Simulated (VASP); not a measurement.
A convergence study with VASP on HfC (rock salt): one setting is varied, all else stays as given below, so the limit is that of these other settings. The cell's lengths are 1 % over those of the tabulated start and one atom is moved, so it is off equilibrium.

```
CELL_PARAMETERS angstrom
      0.00000     2.34320     2.34320
      2.34320     0.00000     2.34320
      2.34320     2.34320     0.00000
ATOMIC_POSITIONS crystal
  Hf 0.00000 0.00000 0.00000
  C  0.48707 0.51293 0.51293
```

All values below come from PBE GGA, VASP's PBE PAW potentials (set 64) (plane waves; VASP). The tightest run used: 1000 eV cut-off, 15×15×15 Γ-centred mesh, first-order Methfessel-Paxton smearing of 0.10 eV, potentials Hf_pv C.

| setting | E (eV/atom) | pressure (GPa) | largest force (eV/Å) | plane waves |
|---|---|---|---|---|
| ENCUT = 250 | -10.5253 | -18.75 | 0.374 | 259 |
| ENCUT = 300 | -10.5152 | -11.97 | 0.377 | 318 |
| ENCUT = 350 | -10.5117 | -8.23 | 0.388 | 391 |

Task: These are the cheaper rows. Estimate the results at ENCUT = 1000, and how far the last row shown lies from them.

Result: 
| quantity | tightest run | last row shown is off by |
|---|---|---|
| E (eV/atom) | -10.5128 | 0.0011 |
| pressure (GPa) | -5.46 | -2.76 |
| largest force (eV/Å) | 0.392 | -0.005 |

Left out are rungs that failed or repeat a setting and relaxations that didn't move; long series are thinned to 24 rows.

The compound is HfC in the rock salt structure. The cell was not relaxed at this level, it is distorted from the ideal structure.
